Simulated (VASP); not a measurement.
# Ba2CaTeO6 (P1) in VASP: single point with r2SCAN

Aim: the single point of Ba2CaTeO6 with r2SCAN.

Everything below comes from runs of VASP 6.6.1. Logs are shortened: lines on timing, memory, paths and dates and some standing lists are left out, and cuts for length are marked.

**1. The cell of the first run**

The typed cell holds 10 atoms: a = 5.889 Å, b = 5.907 Å, c = 5.972 Å, α = 59.30°, β = 59.14°, γ = 59.51°.

**2. Single point, r2SCAN**

The input, POSCAR:

```
Ba2CaTeO6
1.0
    0.0607616300      4.1870127000      4.1404440500
    4.1986860200      0.0458237300      4.1553819500
    4.2213105100      4.2245750800      0.0231992500
Ba Ca Te O
2 1 1 6
Direct
    0.2224720000      0.2383100000      0.2292240000
    0.7918420000      0.7663160000      0.7041760000
    0.9934200000      0.9593600000      0.0387590000
    0.5124540000      0.5199960000      0.4719500000
    0.6750020000      0.2802760000      0.2972240000
    0.2767200000      0.6925970000      0.2936220000
    0.2840350000      0.7420010000      0.7362090000
    0.7304760000      0.2653010000      0.6955150000
    0.2480110000      0.2289410000      0.7392220000
    0.7061070000      0.7364000000      0.2955990000
```

The input, INCAR.step1:

```
SYSTEM = Ba2CaTeO6
PREC     = Accurate       ! precision mode
ENCUT    = 520            ! plane-wave cutoff, eV
ISMEAR   = -5             ! smearing method
SIGMA    = 0.0347         ! smearing width, eV
LREAL    = .False.        ! projectors in reciprocal space
LASPH    = .True.         ! aspherical terms in the spheres
NELM     = 100            ! most SCF steps
GGA      = PE             ! functional
ALGO     = Normal         ! electronic algorithm
EDIFF    = 1E-4           ! SCF threshold, eV
LWAVE    = .True.         ! write WAVECAR
LCHARG   = .False.        ! write CHGCAR
```

The input, INCAR.step2:

```
SYSTEM = Ba2CaTeO6
PREC     = Accurate       ! precision mode
ENCUT    = 520            ! plane-wave cutoff, eV
EDIFF    = 1E-7           ! SCF threshold, eV
ISMEAR   = 1              ! smearing method
SIGMA    = 0.0347         ! smearing width, eV
LREAL    = .False.        ! projectors in reciprocal space
LASPH    = .True.         ! aspherical terms in the spheres
NELM     = 100            ! most SCF steps
ALGO     = Normal         ! electronic algorithm
ISIF     = 2              ! what is computed and relaxed
LWAVE    = .False.        ! write WAVECAR
LCHARG   = .False.        ! write CHGCAR
METAGGA  = R2SCAN         ! meta-GGA
LMIXTAU  = .True.       
LORBIT   = 11             ! projections on sites
ISTART   = 1
```

The input, KPOINTS:

```
Automatic mesh
0
Gamma
  4 4 4
  0 0.5 0
```

Potentials or basis: VASP PAW PBE potentials, release 64 (Ba_sv, Ca_sv, Te, O).

Started as:

```bash
$ cat potpaw_PBE.64/Ba_sv/POTCAR potpaw_PBE.64/Ca_sv/POTCAR potpaw_PBE.64/Te/POTCAR potpaw_PBE.64/O/POTCAR > POTCAR
$ cp INCAR.step1 INCAR
$ mpirun -np 1 vasp_std > vasp.out
$ cp INCAR.step2 INCAR
$ mpirun -np 1 vasp_std > vasp.out
```

OUTCAR:

```text
SYSTEM = Ba2CaTeO6
   PREC = Accurate
   ENCUT = 520
   EDIFF = 1E-7
   ISMEAR = 1
   LREAL = .False.
   LASPH = .True.
   NELM = 100
   ISIF = 2
   METAGGA = R2SCAN
   LORBIT = 11
   ISTART = 1

 ion  position               nearest neighbor table
   1  0.222  0.238  0.229-   8 2.81   9 2.88  10 2.91   6 2.91   5 2.93   7 2.95   7 2.98  10 2.99
                             5 3.04   8 3.05   6 3.08   9 3.10   4 3.40   3 3.40   4 3.45   3 3.47
   2  0.792  0.766  0.704-   6 2.65   8 2.76   5 2.77  10 2.83   7 2.93   9 2.93   9 2.96   7 2.97
                             8 3.19   5 3.22  10 3.22   3 3.23   6 3.26   4 3.44   3 3.58   4 3.61
   3  0.993  0.959  0.039-  10 2.12   9 2.18   7 2.19   6 2.25   5 2.43   8 2.55   2 3.23   1 3.40
                             1 3.47   2 3.58   1 3.69   2 3.83   2 3.88   1 3.92
   4  0.512  0.520  0.472-  10 1.71   6 1.75   5 1.77   8 1.86   7 2.04   9 2.30   1 3.40   2 3.44
                             1 3.45   2 3.61   1 3.66   2 3.69   2 3.70   1 3.96
   5  0.675  0.280  0.297-   4 1.77   3 2.43   2 2.77   1 2.93   1 3.04   2 3.22
   6  0.277  0.693  0.294-   4 1.75   3 2.25   2 2.65   1 2.91   1 3.08   2 3.26
   7  0.284  0.742  0.736-   4 2.04   3 2.19   2 2.93   1 2.95   2 2.97   1 2.98
   8  0.730  0.265  0.696-   4 1.86   3 2.55   2 2.76   1 2.81   1 3.05   2 3.19
   9  0.248  0.229  0.739-   3 2.18   4 2.30   1 2.88   2 2.93   2 2.96   1 3.10
  10  0.706  0.736  0.296-   4 1.71   3 2.12   2 2.83   1 2.91   1 2.99   2 3.22

  LATTYP: Found a triclinic cell.
 ALAT       =    10.2411194480
 B/A-ratio  =     0.5768388145
 C/A-ratio  =     1.3964940140
 COS(alpha) =     0.0005222340
 COS(beta)  =     0.4669049444
 COS(gamma) =     0.8686132831

  Lattice vectors:

 A1 = (  -4.2594476500,  -4.2328364300,  -8.2958260000)
 A2 = (  -4.1986860200,  -0.0458237300,  -4.1553819500)
 A3 = (   8.2377116400,  -8.2906392900,  -8.2427509500)

Analysis of symmetry for initial positions (statically):
=====================================================================
 Subroutine PRICEL returns:
 Original cell was already a primitive cell.

 Routine SETGRP: Setting up the symmetry group for a
 triclinic supercell.

 Subroutine GETGRP returns: Found  1 space group operations
 (whereof  1 operations were pure point group operations)
 out of a pool of  2 trial point group operations.

The static configuration has the point symmetry C_1 .

Analysis of symmetry for dynamics (positions and initial velocities):
=====================================================================
 Subroutine PRICEL returns:
 Original cell was already a primitive cell.

 Routine SETGRP: Setting up the symmetry group for a
 triclinic supercell.

 Subroutine GETGRP returns: Found  1 space group operations
 (whereof  1 operations were pure point group operations)
 out of a pool of  2 trial point group operations.

The dynamic configuration has the point symmetry C_1 .

 Subroutine INISYM returns: Found  1 space group operations
 (whereof  1 operations are pure point group operations),
 and found     1 'primitive' translations

----------------------------------------------------------------------------------------

                                     Primitive cell

  volume of cell :     144.6115

  direct lattice vectors                    reciprocal lattice vectors
     0.060761630  4.187012700  4.140444050    -0.121384940  0.120624912  0.121319719
     4.198686020  0.045823730  4.155381950     0.120284207 -0.120852690  0.120446763
     4.221310510  4.224575080  0.023199250     0.119000943  0.118468691 -0.121547496

  length of vectors
     5.888806692  5.907475202  5.972188479     0.209769272  0.208760834  0.207291700

  position of ions in fractional coordinates (direct lattice)
     0.222472000  0.238310000  0.229224000
     0.791842000  0.766316000  0.704176000
     0.993420000  0.959360000  0.038759000
     0.512454000  0.519996000  0.471950000
     0.675002000  0.280276000  0.297224000
     0.276720000  0.692597000  0.293622000
     0.284035000  0.742001000  0.736209000
     0.730476000  0.265301000  0.695515000
     0.248011000  0.228941000  0.739222000
     0.706107000  0.736400000  0.295599000

  ion indices of the primitive-cell ions
   primitive index   ion index
                 1           1
                 2           2
                 3           3
[... 32 lines left out ...]
 Found     32 irreducible k-points:

 Following reciprocal coordinates:
            Coordinates               Weight
 -0.000000  0.125000  0.000000      2.000000
  0.250000  0.125000 -0.000000      2.000000
  0.500000  0.125000 -0.000000      2.000000
 -0.250000  0.125000  0.000000      2.000000
 -0.000000  0.375000 -0.000000      2.000000
  0.250000  0.375000  0.000000      2.000000
[... 16 lines left out ...]
  0.500000 -0.125000  0.250000      2.000000
 -0.250000 -0.125000  0.250000      2.000000
 [... further k-points ...]
   k-points           NKPTS =     32   k-points in BZ     NKDIM =     32   number of bands    NBANDS=     43
   number of dos      NEDOS =    301   number of ions     NIONS =     10
   total plane-waves  NPLWV = 110592
   dimension x,y,z NGX =    48 NGY =   48 NGZ =   48
   dimension x,y,z NGXF=    96 NGYF=   96 NGZF=   96
   ions per type =               2   1   1   6
   NGX,Y,Z   is equivalent  to a cutoff of  13.55, 13.51, 13.36 a.u.
   NGXF,Y,Z  is equivalent  to a cutoff of  27.10, 27.02, 26.72 a.u.
 SYSTEM =  Ba2CaTeO6
   PREC   = accura    normal or accurate (medium, high low for compatibility)
   ISTART =      1    job   : 0-new  1-cont  2-samecut
   ICHARG =      0    charge: 1-file 2-atom 10-const
   ISPIN  =      1    spin polarized calculation?
   LNONCOLLINEAR =      F non collinear calculations
   LSORBIT =      F    spin-orbit coupling
   LASPH  =      T    aspherical Exc in radial PAW
   ENCUT  =  520.0 eV  38.22 Ry    6.18 a.u.  10.95 10.98 11.10*2*pi/ulx,y,z
   NELM   =    100;   NELMIN=  2; NELMDL=  0     # of ELM steps
   EDIFF  = 0.1E-06   stopping-criterion for ELM
   LREAL  =      F    real-space projection
   EDIFFG = 0.1E-05   stopping-criterion for IOM
   NSW    =      0    number of steps for IOM
   IBRION =     -1    ionic relax: 0-MD 1-quasi-New 2-CG
   NFREE  =      0    steps in history (QN), initial steepest desc. (CG)
   ISIF   =      2    stress and relaxation
   ISYM   =      2    0-nonsym 1-usesym 2-fastsym
   POTIM  = 0.5000    time-step for ionic-motion
   TEBEG  =    0.0;   TEEND  =   0.0 temperature during run
   PSTRESS=    0.0 pullay stress
   NELECT =      72.0000    total number of electrons
   NUPDOWN=      -1.0000    fix difference up-down
   EMIN   =  10.00;   EMAX   =-10.00  energy-range for DOS
   EFERMI =   0.00;   METHOD = LEGACY
   ISMEAR =     1;   SIGMA  =   0.03  broadening in eV -4-tet -1-fermi 0-gaus
   EFERMI_NEDOS =   21; number of points for ismear=-14 and -15
   IALGO  =     38    algorithm
   IMIX   =      4    mixing-type and parameters
     AMIX     =   0.40;   BMIX     =  1.00
     AMIX_MAG =   1.60;   BMIX_MAG =  1.00
  volume/ion in A,a.u.               =      14.46        97.59
  Fermi-wavevector in a.u.,A,eV,Ry     =   1.297532  2.451980 22.906619  1.683589
  Thomas-Fermi vector in A             =   2.428918
   LORBIT       =     11    0 simple, 1 ext, 2 COOP (PROOUT), +10 PAW based schemes
   METAGGA = R2SCAN    functional components
   LHFCALC =     F    Hartree Fock is set to
   AEXX    =    0.0000 exact exchange contribution
   IVDW    =     0    specifies the selected vdW correction
   LEPSILON=     F    determine dielectric tensor
   LRPA    =     F    only Hartree local field effects (RPA)
 non-spin polarized calculation
 Methfessel and Paxton  Order N= 1 SIGMA  =   0.03
  energy-cutoff  :      520.00
  volume of cell :      144.61
 maximum number of plane-waves:      3908
 NGX is ok and might be reduce to    48
   NGX = 21   NGY = 21   NGZ = 23

 number of electron      72.0000000 magnetization

 Free energy of the ion-electron system (eV)
  ---------------------------------------------------
  ext. energy  EPLUGINS =         0.00000000
  ---------------------------------------------------
  free energy    TOTEN  =      -143.43116686 eV

  energy without entropy =     -143.43124514  energy(sigma->0) =     -143.43119295

 E-fermi :   4.0822     XC(G=0): -11.1716

 val. band max:        4.0536383158   @ k =  -0.0000   0.1250   0.0000
 cond. band min:       7.7220291193   @ k =  -0.0000   0.1250   0.0000
 fundamental gap:      3.6683908034
 Fermi energy:         4.0821646869

 k-point     1 :      -0.0000    0.1250    0.0000
  band No.  band energies     occupation
      1     -35.7235      2.00000
      2     -23.0302      2.00000
      3     -22.7713      2.00000
      4     -18.3965      2.00000
      5     -16.8838      2.00000
      6     -16.4248      2.00000
[... 1093 lines left out ...]
     42      10.5088      0.00000
     43      10.6129      0.00000

 [... further k-points ...]

------------------------ aborting loop because EDIFF is reached ----------------------------------------

  FORCE on cell =-STRESS in cart. coord.  units (eV):
  Direction    XX          YY          ZZ          XY          YZ          ZX
  --------------------------------------------------------------------------------------
  -------------------------------------------------------------------------------------
  Total       11.2123168     15.2465541     18.9514349     -2.3693628      0.5221508     -1.4431406
  in kB      124.2233022    168.9193530    209.9664028    -26.2506027      5.7850042    -15.9888174
  external PRESSURE =     167.7030193 kB  Pullay stress =       0.0000000 kB

 VOLUME and BASIS-vectors are now :
 -----------------------------------------------------------------------------
  energy-cutoff  :      520.00
  volume of cell :      144.61
      direct lattice vectors                 reciprocal lattice vectors
     0.060761630  4.187012700  4.140444050    -0.121384940  0.120624912  0.121319719
     4.198686020  0.045823730  4.155381950     0.120284207 -0.120852690  0.120446763
     4.221310510  4.224575080  0.023199250     0.119000943  0.118468691 -0.121547496

 POSITION                                       TOTAL-FORCE (eV/Angst)
 -----------------------------------------------------------------------------------
      1.98173      1.91079      1.91672         0.331315      0.964788      1.168063
      6.23818      6.32541      6.47925         0.884410     -0.073631     -2.010703
      4.25203      4.36716      8.10061        -0.066703     -1.554182      2.574417
      4.20668      4.16327      4.29352         4.374809      4.833215    -10.419700
      2.47248      4.09473      3.96636        -6.297167      0.291054      1.026923
      4.16428      2.43080      4.03056         1.221771     -5.913506      0.445248
      6.24045      4.33343      4.27641        -1.920805     -0.709781     -1.195635
      4.09429      6.00892      4.14306         0.329503      2.333850     -0.113574
      4.09681      4.17181      1.99536         1.683424      0.392376      1.911264
      4.38263      4.23900      5.99048        -0.540556     -0.564183      6.613697
 -----------------------------------------------------------------------------------
    total drift:                               -0.000460      0.000929      0.000865

  FREE ENERGIE OF THE ION-ELECTRON SYSTEM (eV)
  ---------------------------------------------------
  free  energy   TOTEN  =      -143.4311668563 eV

  energy  without entropy=     -143.4312451354  energy(sigma->0) =     -143.43119295

 total charge

# of ion       s       p       d       tot
------------------------------------------
    1        2.013   5.645   0.259   7.917
    2        2.015   5.649   0.277   7.941
    3        2.039   5.897   0.337   8.274
    4        1.179   1.781   0.702   3.662
    5        1.578   3.595   0.000   5.173
    6        1.583   3.616   0.000   5.199
    7        1.573   3.468   0.000   5.041
    8        1.573   3.532   0.000   5.106
    9        1.568   3.423   0.000   4.991
   10        1.586   3.661   0.000   5.248
--------------------------------------------------
tot         16.707  40.269   1.575  58.550
```

Wall time 8.5 min (1 thread of Intel Xeon 6975P-C (Granite Rapids), shared host); peak memory 0.47 GiB.

Results:

| Property | Result |
| --- | --- |
| Free energy | -143.4312 eV |
| Pressure | 16.8 GPa |
| Largest force | 12.291 eV/Å |
| Band gap on the k mesh | 3.67 eV |
| Valence electrons inside the program's atomic spheres | Ba 7.92, 7.94; Ca 8.27; Te 3.66; O 5.17, 5.20, 5.04, 5.11, 4.99, 5.25 |

Forces in eV/Å, atoms in the order of the input:
```
Ba    0.331   0.965   1.168
Ba    0.884  -0.074  -2.011
Ca   -0.067  -1.554   2.574
Te    4.375   4.833 -10.420
O    -6.297   0.291   1.027
O     1.222  -5.914   0.445
O    -1.921  -0.710  -1.196
O     0.330   2.334  -0.114
O     1.683   0.392   1.911
O    -0.541  -0.564   6.614
```

Stress tensor (GPa, compression positive):
```
12.42 -2.63 -1.60
-2.63 16.89  0.58
-1.60  0.58 21.00
```

Caveat: the stress differs along the axes, from 12 to 21 GPa; the PAW data sets were made with another functional, which shifts forces and pressure a little; spin-orbit coupling is left out, which moves the levels of the heavy elements; a shifted mesh leaves out Γ, where band edges can lie.
